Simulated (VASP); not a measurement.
# KLuO2 (R-3m) in VASP: notebook

Runs on KLuO2. Level: PBEsol. Tasks: single point.

All numbers are computed with VASP 6.6.1; they aren't measurements. Logs are shortened: lines on timing, memory, paths and dates and some standing lists are left out, and cuts for length are marked.

**1. The cell of the first run**

The structure is trigonal, space group R-3m (No. 166). The conventional cell has a = 3.319 Å, b = 3.319 Å, c = 18.084 Å, α = 90.00°, β = 90.00°, γ = 120.00°. Within 3.6 Å of K (site symmetry -3m) lie 6 O at 2.68 Å and 6 K at 3.32 Å and 6 Lu at 3.57 Å. Within 2.9 Å of Lu (site symmetry -3m) lie 6 O at 2.23 Å. Within 3.0 Å of O (site symmetry 3m) lie 3 Lu at 2.23 Å and 3 K at 2.68 Å and 3 O at 2.97 Å.

**2. Single point, PBEsol (14.38 Å³/atom)**

The input, INCAR:

```
SYSTEM = KLuO2
ALGO     = Normal         ! electronic algorithm
EDIFF    = 1E-6           ! SCF threshold, eV
ENCUT    = 520            ! plane-wave cutoff, eV
GGA      = PS             ! functional
ISIF     = 2              ! what is computed and relaxed
ISMEAR   = 0              ! smearing method
LASPH    = .True.         ! aspherical terms in the spheres
LCHARG   = .False.        ! write CHGCAR
LREAL    = .False.        ! projectors in reciprocal space
LWAVE    = .False.        ! write WAVECAR
NBANDS   = 31             ! bands
NELM     = 100            ! most SCF steps
PREC     = Accurate       ! precision mode
SIGMA    = 0.05           ! smearing width, eV
```

The input, KPOINTS:

```
k-points
0
Gamma
  10 10 10
  0 0 0
```

The input, POSCAR:

```
KLuO2
1.0
    1.6596321366      0.9581890608      6.0278589719
   -1.6596321366      0.9581890608      6.0278589719
    0.0000000000     -1.9163781217      6.0278589719
K Lu O
1 1 2
Direct
    0.5000000000      0.5000000000      0.5000000000
    0.0000000000      0.0000000000      0.0000000000
    0.2704885955      0.2704885955      0.2704885955
    0.7295114045      0.7295114045      0.7295114045
```

Potentials or basis: VASP PAW PBE potentials, release 64 (K_sv, Lu, O).

Started as:

```console
$ cat potpaw_PBE.64/K_sv/POTCAR potpaw_PBE.64/Lu/POTCAR potpaw_PBE.64/O/POTCAR > POTCAR
$ mpirun -np 1 vasp_std > vasp.out
```

OUTCAR:

```text
SYSTEM = KLuO2
   EDIFF = 1E-6
   ENCUT = 520
   GGA = PS
   ISIF = 2
   ISMEAR = 0
   LASPH = .True.
   LREAL = .False.
   NELM = 100
   PREC = Accurate

 ion  position               nearest neighbor table
   1  0.500  0.500  0.500-   3 2.68   3 2.68   4 2.68   4 2.68   3 2.68   4 2.68   2 3.57   2 3.57
                             2 3.57   2 3.57   2 3.57   2 3.57
   2  0.000  0.000  0.000-   4 2.23   4 2.23   3 2.23   3 2.23   4 2.23   3 2.23   1 3.57   1 3.57
                             1 3.57   1 3.57   1 3.57   1 3.57
   3  0.270  0.270  0.270-   2 2.23   2 2.23   2 2.23   1 2.68   1 2.68   1 2.68
   4  0.730  0.730  0.730-   2 2.23   2 2.23   2 2.23   1 2.68   1 2.68   1 2.68

  LATTYP: Found a trigonal (rhomboedric) cell.
 ALAT       =     6.3251552463
 COS(alpha) =     0.8623071819

  Lattice vectors:

 A1 = (   1.6596321366,   0.9581890608,   6.0278589719)
 A2 = (  -1.6596321366,   0.9581890608,   6.0278589719)
 A3 = (   0.0000000000,  -1.9163781217,   6.0278589719)

Analysis of symmetry for initial positions (statically):
=====================================================================
 Subroutine PRICEL returns:
 Original cell was already a primitive cell.

 Routine SETGRP: Setting up the symmetry group for a
 trigonal (rhombohedral) supercell.

 Subroutine GETGRP returns: Found 12 space group operations
 (whereof 12 operations were pure point group operations)
 out of a pool of 12 trial point group operations.

The static configuration has the point symmetry D_3d.

Analysis of symmetry for dynamics (positions and initial velocities):
=====================================================================
 Subroutine PRICEL returns:
 Original cell was already a primitive cell.

 Routine SETGRP: Setting up the symmetry group for a
 trigonal (rhombohedral) supercell.

 Subroutine GETGRP returns: Found 12 space group operations
 (whereof 12 operations were pure point group operations)
 out of a pool of 12 trial point group operations.

The dynamic configuration has the point symmetry D_3d.

 Subroutine INISYM returns: Found 12 space group operations
 (whereof 12 operations are pure point group operations),
 and found     1 'primitive' translations

----------------------------------------------------------------------------------------

                                     Primitive cell

  volume of cell :      57.5145

  direct lattice vectors                    reciprocal lattice vectors
     1.659632137  0.958189061  6.027858972     0.301271582  0.173939229  0.055298794
    -1.659632137  0.958189061  6.027858972    -0.301271582  0.173939229  0.055298794
     0.000000000 -1.916378122  6.027858972     0.000000000 -0.347878458  0.055298794

  length of vectors
     6.325155246  6.325155246  6.325155246     0.352246190  0.352246190  0.352246190

  position of ions in fractional coordinates (direct lattice)
     0.500000000  0.500000000  0.500000000
     0.000000000  0.000000000  0.000000000
     0.270488595  0.270488595  0.270488595
     0.729511405  0.729511405  0.729511405

  ion indices of the primitive-cell ions
   primitive index   ion index
                 1           1
                 2           2
                 3           3
                 4           4

----------------------------------------------------------------------------------------

 KPOINTS: k-points

Automatic generation of k-mesh.
 Grid dimensions read from file:
 generate k-points for:   10   10   10

 Generating k-lattice:

  Cartesian coordinates                     Fractional coordinates (reciprocal lattice)
     0.030127158  0.017393923  0.005529879     0.100000000 -0.000000000 -0.000000000
    -0.030127158  0.017393923  0.005529879    -0.000000000  0.100000000 -0.000000000
     0.000000000 -0.034787846  0.005529879     0.000000000  0.000000000  0.100000000

  Length of vectors
     0.035224619  0.035224619  0.035224619

  Shift w.r.t. Gamma in fractional coordinates (k-lattice)
     0.000000000  0.000000000  0.000000000

 Subroutine IBZKPT returns following result:
 ===========================================

 Found    116 irreducible k-points:

 Following reciprocal coordinates:
            Coordinates               Weight
  0.000000  0.000000  0.000000      1.000000
  0.100000  0.000000  0.000000      6.000000
  0.200000  0.000000  0.000000      6.000000
  0.300000 -0.000000 -0.000000      6.000000
  0.400000 -0.000000  0.000000      6.000000
  0.500000 -0.000000  0.000000      3.000000
[... 16 lines left out ...]
  0.300000  0.300000 -0.000000      6.000000
  0.400000  0.300000 -0.000000     12.000000
 [... further k-points ...]
   k-points           NKPTS =    116   k-points in BZ     NKDIM =    116   number of bands    NBANDS=     31
   number of dos      NEDOS =    301   number of ions     NIONS =      4
   total plane-waves  NPLWV = 110592
   dimension x,y,z NGX =    48 NGY =   48 NGZ =   48
   dimension x,y,z NGXF=    96 NGYF=   96 NGZF=   96
   ions per type =               1   1   2
   NGX,Y,Z   is equivalent  to a cutoff of  12.62, 12.62, 12.62 a.u.
   NGXF,Y,Z  is equivalent  to a cutoff of  25.23, 25.23, 25.23 a.u.
 SYSTEM =  KLuO2
   PREC   = accura    normal or accurate (medium, high low for compatibility)
   ISTART =      0    job   : 0-new  1-cont  2-samecut
   ICHARG =      2    charge: 1-file 2-atom 10-const
   ISPIN  =      1    spin polarized calculation?
   LNONCOLLINEAR =      F non collinear calculations
   LSORBIT =      F    spin-orbit coupling
   LASPH  =      T    aspherical Exc in radial PAW
   ENCUT  =  520.0 eV  38.22 Ry    6.18 a.u.  11.76 11.76 11.76*2*pi/ulx,y,z
   NELM   =    100;   NELMIN=  2; NELMDL= -5     # of ELM steps
   EDIFF  = 0.1E-05   stopping-criterion for ELM
   LREAL  =      F    real-space projection
   EDIFFG = 0.1E-04   stopping-criterion for IOM
   NSW    =      0    number of steps for IOM
   IBRION =     -1    ionic relax: 0-MD 1-quasi-New 2-CG
   NFREE  =      0    steps in history (QN), initial steepest desc. (CG)
   ISIF   =      2    stress and relaxation
   ISYM   =      2    0-nonsym 1-usesym 2-fastsym
   POTIM  = 0.5000    time-step for ionic-motion
   TEBEG  =    0.0;   TEEND  =   0.0 temperature during run
   PSTRESS=    0.0 pullay stress
   NELECT =      46.0000    total number of electrons
   NUPDOWN=      -1.0000    fix difference up-down
   EMIN   =  10.00;   EMAX   =-10.00  energy-range for DOS
   EFERMI =   0.00;   METHOD = LEGACY
   ISMEAR =     0;   SIGMA  =   0.05  broadening in eV -4-tet -1-fermi 0-gaus
   EFERMI_NEDOS =   21; number of points for ismear=-14 and -15
   IALGO  =     38    algorithm
   IMIX   =      4    mixing-type and parameters
     AMIX     =   0.40;   BMIX     =  1.00
     AMIX_MAG =   1.60;   BMIX_MAG =  1.00
  volume/ion in A,a.u.               =      14.38        97.03
  Fermi-wavevector in a.u.,A,eV,Ry     =   1.519620  2.871665 31.419182  2.309245
  Thomas-Fermi vector in A             =   2.628581
   LORBIT       =      0    0 simple, 1 ext, 2 COOP (PROOUT), +10 PAW based schemes
   GGA     = PS    functional components
   LHFCALC =     F    Hartree Fock is set to
   AEXX    =    0.0000 exact exchange contribution
   IVDW    =     0    specifies the selected vdW correction
   LEPSILON=     F    determine dielectric tensor
   LRPA    =     F    only Hartree local field effects (RPA)
 non-spin polarized calculation
 Gauss-broadening in eV      SIGMA  =   0.05
  energy-cutoff  :      520.00
  volume of cell :       57.51
 maximum number of plane-waves:      1570
   NGX = 23   NGY = 23   NGZ = 23

 number of electron      46.0000000 magnetization

 Free energy of the ion-electron system (eV)
  ---------------------------------------------------
  ext. energy  EPLUGINS =         0.00000000
  ---------------------------------------------------
  free energy    TOTEN  =       -27.67755649 eV

  energy without entropy =      -27.67755649  energy(sigma->0) =      -27.67755649

 E-fermi :   1.5800     XC(G=0): -11.1179

 val. band max:        1.3204402565   @ k =   0.0000   0.0000   0.0000
 cond. band min:       4.8769492713   @ k =   0.5000   0.5000   0.0000
 fundamental gap:      3.5565090148
 Fermi energy:         1.5800311162

 k-point     1 :       0.0000    0.0000    0.0000
  band No.  band energies     occupation
      1     -51.8179      2.00000
      2     -27.1797      2.00000
      3     -22.9861      2.00000
      4     -22.3151      2.00000
      5     -22.3151      2.00000
      6     -15.1683      2.00000
[... 23 lines left out ...]
     30      10.3282      0.00000
     31      10.3282      0.00000

 k-point     2 :       0.1000    0.0000    0.0000
  band No.  band energies     occupation
      1     -51.8140      2.00000
      2     -27.1613      2.00000
      3     -22.9597      2.00000
      4     -22.4186      2.00000
      5     -22.3315      2.00000
      6     -15.0496      2.00000
[... 23 lines left out ...]
     30      10.5444      0.00000
     31      10.9542      0.00000

 k-point     3 :       0.2000    0.0000    0.0000
  band No.  band energies     occupation
      1     -51.8036      2.00000
      2     -27.1127      2.00000
      3     -22.8925      2.00000
      4     -22.6706      2.00000
      5     -22.3741      2.00000
      6     -14.7727      2.00000
[... 23 lines left out ...]
     30      10.9083      0.00000
     31      11.1222      0.00000

 k-point     4 :       0.3000   -0.0000   -0.0000
  band No.  band energies     occupation
      1     -51.7909      2.00000
      2     -27.0514      2.00000
      3     -22.9801      2.00000
      4     -22.7832      2.00000
      5     -22.4261      2.00000
      6     -14.6860      2.00000
[... 635 lines left out ...]
     30      10.4367      0.00000
     31      12.3638      0.00000

 k-point    23 :       0.3000    0.3000   -0.0000
  band No.  band energies     occupation
      1     -51.7909      2.00000
      2     -27.0513      2.00000
      3     -22.9799      2.00000
      4     -22.7841      2.00000
      5     -22.4262      2.00000
      6     -14.7007      2.00000
[... 23 lines left out ...]
     30      10.8649      0.00000
     31      12.0236      0.00000

 k-point    24 :       0.4000    0.3000   -0.0000
  band No.  band energies     occupation
      1     -51.7837      2.00000
      2     -27.0163      2.00000
      3     -23.0863      2.00000
      4     -22.7431      2.00000
      5     -22.4996      2.00000
      6     -14.6443      2.00000
[... 23 lines left out ...]
     30      10.8452      0.00000
     31      12.3050      0.00000

 [... further k-points ...]

------------------------ aborting loop because EDIFF is reached ----------------------------------------

  FORCE on cell =-STRESS in cart. coord.  units (eV):
  Direction    XX          YY          ZZ          XY          YZ          ZX
  --------------------------------------------------------------------------------------
  -------------------------------------------------------------------------------------
  Total        1.7989070      1.7989070      1.7858006     -0.0000000     -0.0000000      0.0000000
  in kB       50.1120211     50.1120211     49.7469175     -0.0000000     -0.0000000      0.0000000
  external PRESSURE =      49.9903199 kB  Pullay stress =       0.0000000 kB

 VOLUME and BASIS-vectors are now :
 -----------------------------------------------------------------------------
  energy-cutoff  :      520.00
  volume of cell :       57.51
      direct lattice vectors                 reciprocal lattice vectors
     1.659632137  0.958189061  6.027858972     0.301271582  0.173939229  0.055298794
    -1.659632137  0.958189061  6.027858972    -0.301271582  0.173939229  0.055298794
     0.000000000 -1.916378122  6.027858972     0.000000000 -0.347878458  0.055298794

 POSITION                                       TOTAL-FORCE (eV/Angst)
 -----------------------------------------------------------------------------------
      0.00000     -0.00000      9.04179        -0.000000      0.000000      0.000000
      0.00000      0.00000      0.00000         0.000000      0.000000     -0.000000
      0.00000     -0.00000      4.89140         0.000000      0.000000     -0.053343
      0.00000     -0.00000     13.19218         0.000000     -0.000000      0.053343
 -----------------------------------------------------------------------------------
    total drift:                                0.000000      0.000000     -0.000000

  FREE ENERGIE OF THE ION-ELECTRON SYSTEM (eV)
  ---------------------------------------------------
  free  energy   TOTEN  =       -27.6775564899 eV

  energy  without entropy=      -27.6775564899  energy(sigma->0) =      -27.67755649
```

Run time: 16 min. Hardware: 1 thread of Intel Xeon 8259CL, shared host; peak memory 0.49 GiB.

Results:

* Free energy: -27.6776 eV
* Pressure: 5.0 GPa
* Largest force: 0.053 eV/Å
* Band gap on the k mesh: 3.56 eV (least direct gap 3.94 eV)

Forces in eV/Å, atoms in the order of the input:
```
K    0.000  0.000  0.000
Lu   0.000  0.000  0.000
O    0.000  0.000 -0.053
O    0.000  0.000  0.053
```

Caveat: the cell stands under pressure; the PAW data sets were made with another functional, which shifts forces and pressure a little; spin-orbit coupling is left out, which moves the levels of the heavy elements. A k mesh can miss the band edges.

(Continued in part 2 of 2.)
